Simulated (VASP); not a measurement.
HgTe (relaxed from the NiAs type structure, space group P6_3/mmc) relaxed at rising pressure, in one space group throughout; other phases were not tried. The pressures are those reached. Calculation: PBEsol GGA, VASP's PBE PAW potentials (set 64) (plane waves; VASP).

```csv
P (GPa),V (Å³/atom),k-mesh
0.00,27.576,9×9×4
5.06,25.589,9×9×5
10.04,24.256,9×9×5
20.02,22.365,9×9×5
30.12,20.932,10×10×5
```

A change of mesh leaves a small step in the series.

Q: Fit an equation of state and predict the volume at 45.13 GPa.

A: Least squares on the third-order Birch-Murnaghan form, P = (3B0/2)(y⁷ − y⁵)[1 + (3/4)(B′ − 4)(y² − 1)] with y = (V0/V)^(1/3), gives V0 = 27.530 Å³/atom, B0 = 61 GPa and B′ = 4.3, and so 19.438 Å³/atom. The run gave 19.390 Å³/atom, -0.2 % from the fit.

Pressures at which the relaxation failed are left out.

The structure was generated: HgTe was put into the NiAs type type (P6_3/mmc), which need not be its known phase.
